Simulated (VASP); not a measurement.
Energy against volume of VN (rock salt). Level of theory: revPBE GGA, VASP's PBE PAW potentials (set 64) (plane waves; VASP). Settings: 520 eV cut-off, 15×15×15 Γ-centred mesh, first-order Methfessel-Paxton smearing of 0.10 eV, potentials V_sv N.

```csv
V (Å³/atom),E (eV/atom)
8.338,-9.19960
8.604,-9.22495
8.870,-9.23269
9.136,-9.22542
```

Q: Fit these four points and predict the energy of the run at 9.402 Å³/atom.

A: A cubic in V^(−2/3), the third-order Birch-Murnaghan form, passes through the four points with V0 = 8.87 Å³/atom and B0 = 301 GPa, and gives -9.2054 eV/atom there. The run gave -9.2054 eV/atom, -0.0 meV/atom from the fit; all five points give B0 = 301 GPa.

The compound is VN in the rock salt structure, which distorts at low temperature. It was relaxed first. The run is not spin-polarised, so no magnetic state was tried.
